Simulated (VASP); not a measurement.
# TeRh (I4mm) in VASP: single point with PBEsol

Aim: the single point of TeRh with PBEsol.

Program: VASP 6.6.1. These are calculated values, not measurements. Logs are shortened: lines on timing, memory, paths and dates and some standing lists are left out, and cuts for length are marked.

**1. The cell of the first run**

The structure is tetragonal, space group I4mm (No. 107). The conventional cell has a = 3.813 Å, b = 3.813 Å, c = 5.393 Å, α = 90.00°, β = 90.00°, γ = 90.00°. Rh (site symmetry 4mm) has 6 Te at 2.50 to 2.90 Å within 3.3 Å. Within 3.3 Å of Te (site symmetry 4mm) lie 6 Rh at 2.50 to 2.90 Å.

**2. Single point, PBEsol (atom 2 (Te) moved 0.2 Å along y)**

The input, INCAR:

```
SYSTEM = TeRh
PREC = Accurate
ENCUT = 520
EDIFF = 1E-6
ISMEAR = 0
SIGMA = 0.05
LREAL = .FALSE.
LASPH = .TRUE.
NELM = 80
ALGO = Normal
ISIF = 2
LWAVE = .FALSE.
LCHARG = .FALSE.
GGA = PS
NBANDS = 18
```

The input, KPOINTS:

```
Automatic mesh
0
G
  10 10 10
  0 0 0
```

The input, POSCAR:

```
TeRh
1.0
    0.0000000000      2.6964610201      2.6964610201
    2.6964610201      0.0000000000      2.6964610201
    2.6964610201      2.6964610201      0.0000000000
Rh Te
1 1
Direct
    0.5000000000      0.5000000000      0.5000000000
    0.0370856464     -0.0370856464      0.0370856464
```

Potentials or basis: VASP PAW PBE potentials, release 64 (Rh_pv, Te).

On the command line:

```bash
$ cat potpaw_PBE.64/Rh_pv/POTCAR potpaw_PBE.64/Te/POTCAR > POTCAR
$ mpirun -np 1 vasp_std > vasp.out
```

OUTCAR:

```text
SYSTEM = TeRh
   PREC = Accurate
   ENCUT = 520
   EDIFF = 1E-6
   ISMEAR = 0
   LREAL = .FALSE.
   LASPH = .TRUE.
   NELM = 80
   ISIF = 2
   GGA = PS

 ion  position               nearest neighbor table
   1  0.500  0.500  0.500-   2 2.50   2 2.70   2 2.70   2 2.70   2 2.70   2 2.90
   2  0.037  0.963  0.037-   1 2.50   1 2.70   1 2.70   1 2.70   1 2.70   1 2.90

  LATTYP: Found a face centered cubic cell.
 ALAT       =     5.3929220402

  Lattice vectors:

 A1 = (   0.0000000000,   2.6964610201,   2.6964610201)
 A2 = (   2.6964610201,   0.0000000000,   2.6964610201)
 A3 = (   2.6964610201,   2.6964610201,   0.0000000000)

Analysis of symmetry for initial positions (statically):
=====================================================================
 Subroutine PRICEL returns:
 Original cell was already a primitive cell.

 Routine SETGRP: Setting up the symmetry group for a
 face centered cubic supercell.

 Subroutine GETGRP returns: Found  8 space group operations
 (whereof  8 operations were pure point group operations)
 out of a pool of 48 trial point group operations.

The static configuration has the point symmetry C_4v.

Analysis of symmetry for dynamics (positions and initial velocities):
=====================================================================
 Subroutine PRICEL returns:
 Original cell was already a primitive cell.

 Routine SETGRP: Setting up the symmetry group for a
 face centered cubic supercell.

 Subroutine GETGRP returns: Found  8 space group operations
 (whereof  8 operations were pure point group operations)
 out of a pool of 48 trial point group operations.

The dynamic configuration has the point symmetry C_4v.

 Subroutine INISYM returns: Found  8 space group operations
 (whereof  8 operations are pure point group operations),
 and found     1 'primitive' translations

----------------------------------------------------------------------------------------

                                     Primitive cell

  volume of cell :      39.2114

  direct lattice vectors                    reciprocal lattice vectors
     0.000000000  2.696461020  2.696461020    -0.185428232  0.185428232  0.185428232
     2.696461020  0.000000000  2.696461020     0.185428232 -0.185428232  0.185428232
     2.696461020  2.696461020  0.000000000     0.185428232  0.185428232 -0.185428232

  length of vectors
     3.813371745  3.813371745  3.813371745     0.321171119  0.321171119  0.321171119
[... 73 lines left out ...]
   ISTART =      0    job   : 0-new  1-cont  2-samecut
   ICHARG =      2    charge: 1-file 2-atom 10-const
   ISPIN  =      1    spin polarized calculation?
   LNONCOLLINEAR =      F non collinear calculations
   LSORBIT =      F    spin-orbit coupling
   LASPH  =      T    aspherical Exc in radial PAW
   ENCUT  =  520.0 eV  38.22 Ry    6.18 a.u.   7.09  7.09  7.09*2*pi/ulx,y,z
   NELM   =     80;   NELMIN=  2; NELMDL= -5     # of ELM steps
   EDIFF  = 0.1E-05   stopping-criterion for ELM
   LREAL  =      F    real-space projection
   EDIFFG = 0.1E-04   stopping-criterion for IOM
   NSW    =      0    number of steps for IOM
   IBRION =     -1    ionic relax: 0-MD 1-quasi-New 2-CG
   NFREE  =      0    steps in history (QN), initial steepest desc. (CG)
   ISIF   =      2    stress and relaxation
   ISYM   =      2    0-nonsym 1-usesym 2-fastsym
   POTIM  = 0.5000    time-step for ionic-motion
   TEBEG  =    0.0;   TEEND  =   0.0 temperature during run
   PSTRESS=    0.0 pullay stress
   NELECT =      21.0000    total number of electrons
   NUPDOWN=      -1.0000    fix difference up-down
   EMIN   =  10.00;   EMAX   =-10.00  energy-range for DOS
   EFERMI =   0.00;   METHOD = LEGACY
   ISMEAR =     0;   SIGMA  =   0.05  broadening in eV -4-tet -1-fermi 0-gaus
   EFERMI_NEDOS =   21; number of points for ismear=-14 and -15
   IALGO  =     38    algorithm
   IMIX   =      4    mixing-type and parameters
     AMIX     =   0.40;   BMIX     =  1.00
     AMIX_MAG =   1.60;   BMIX_MAG =  1.00
  volume/ion in A,a.u.               =      19.61       132.31
  Fermi-wavevector in a.u.,A,eV,Ry     =   1.329466  2.512326 24.048010  1.767479
  Thomas-Fermi vector in A             =   2.458626
   LORBIT       =      0    0 simple, 1 ext, 2 COOP (PROOUT), +10 PAW based schemes
   GGA     = PS    functional components
   LHFCALC =     F    Hartree Fock is set to
   AEXX    =    0.0000 exact exchange contribution
   IVDW    =     0    specifies the selected vdW correction
   LEPSILON=     F    determine dielectric tensor
   LRPA    =     F    only Hartree local field effects (RPA)
 non-spin polarized calculation
 Gauss-broadening in eV      SIGMA  =   0.05
  energy-cutoff  :      520.00
  volume of cell :       39.21
 maximum number of plane-waves:      1073
   NGX = 15   NGY = 15   NGZ = 15

 number of electron      20.9999997 magnetization

 Free energy of the ion-electron system (eV)
  ---------------------------------------------------
  ext. energy  EPLUGINS =         0.00000000
  ---------------------------------------------------
  free energy    TOTEN  =       -11.75113148 eV

  energy without entropy =      -11.74920966  energy(sigma->0) =      -11.75017057

 E-fermi :  10.0696     XC(G=0): -11.8339

 val. band max:       10.0451085729   @ k =  -0.4000   0.4000   0.0000
 cond. band min:      10.0698466869   @ k =   0.3000   0.1000  -0.2000
 fundamental gap:      0.0247381140
 Fermi energy:        10.0696057719

 k-point     1 :       0.0000    0.0000    0.0000
  band No.  band energies     occupation
      1     -35.8666      2.00000
      2     -35.7684      2.00000
      3     -35.7684      2.00000
      4      -3.7487      2.00000
      5       7.1896      2.00000
      6       7.3498      2.00000
[... 481 lines left out ...]
      5       6.2057      2.00000
      6       6.6314      2.00000
[... 10 lines left out ...]
     17      20.3353      0.00000
     18      20.7323      0.00000

 [... further k-points ...]
[... 5 lines left out ...]
  --------------------------------------------------------------------------------------
  -------------------------------------------------------------------------------------
  Total       -0.0540213      1.6701107     -0.0540213     -0.0000000      0.0000000      0.0000000
  in kB       -2.2073078     68.2406906     -2.2073078     -0.0000000      0.0000000      0.0000000
  external PRESSURE =      21.2753583 kB  Pullay stress =       0.0000000 kB

 VOLUME and BASIS-vectors are now :
 -----------------------------------------------------------------------------
  energy-cutoff  :      520.00
  volume of cell :       39.21
      direct lattice vectors                 reciprocal lattice vectors
     0.000000000  2.696461020  2.696461020    -0.185428232  0.185428232  0.185428232
     2.696461020  0.000000000  2.696461020     0.185428232 -0.185428232  0.185428232
     2.696461020  2.696461020  0.000000000     0.185428232  0.185428232 -0.185428232

 POSITION                                       TOTAL-FORCE (eV/Angst)
 -----------------------------------------------------------------------------------
      2.69646      2.69646      2.69646         0.000000      0.734105      0.000000
      2.69646      0.20000      2.69646         0.000000     -0.734105      0.000000
 -----------------------------------------------------------------------------------
    total drift:                                0.000000      0.000300      0.000000

  FREE ENERGIE OF THE ION-ELECTRON SYSTEM (eV)
  ---------------------------------------------------
  free  energy   TOTEN  =       -11.7511314760 eV

  energy  without entropy=      -11.7492096623  energy(sigma->0) =      -11.75017057
```

stdout:

```text
POSCAR found type information on POSCAR RhTe
 POSCAR found :  2 types and       2 ions
 scaLAPACK will be used
 -----------------------------------------------------------------------------
|                                                                             |
|                                                                             |
|     You enforced a specific xc type in the INCAR file but a different       |
|     I HOPE YOU KNOW WHAT YOU ARE DOING!                                     |
|                                                                             |
 -----------------------------------------------------------------------------

 LDA part: xc-table for (Slater+PW92), standard interpolation
 POSCAR, INCAR and KPOINTS ok, starting setup
 FFT: planning ... GRIDC
 FFT: planning ... GRID_SOFT
 FFT: planning ... GRID
 WAVECAR not read
 entering main loop
```

Run time: 24 s. Hardware: 1 thread of Intel Xeon 6975P-C (Granite Rapids), shared host; peak memory 0.21 GiB.

Results:

- Free energy: -11.7511 eV
- Pressure: 2.1 GPa
- Largest force: 0.734 eV/Å
- Band gap on the k mesh: zero (an odd number of electrons rules out a gap without spin polarisation)

Forces in eV/Å, atoms in the order of the input:
```
Rh   0.000  0.734  0.000
Te   0.000 -0.734  0.000
```

Levels at points of the mesh, in eV from the Fermi level:
```tsv
k point	band 8	band 9	band 10	band 11	band 12	band 13
(0.00, 0.00, 0.00)	-2.44	-2.41	0.05	0.05	0.27	4.89
(0.50, 0.00, 0.00)	-1.64	-1.62	-1.02	2.89	3.60	4.33
(0.50, 0.50, 0.00)	-2.10	-1.62	-1.30	-1.19	-0.34	1.96
(0.50, 0.00, 0.50)	-2.57	-1.97	-1.30	-1.30	-0.58	2.10
```

Caveat: the cell differs from its parent crystal (atom 2 (Te) moved 0.2 Å along y); the stress differs between the axes, so the cell is off its rest shape; the PAW data sets were made with another functional, which shifts forces and pressure a little; spin-orbit coupling is left out, which moves the levels of the heavy elements.
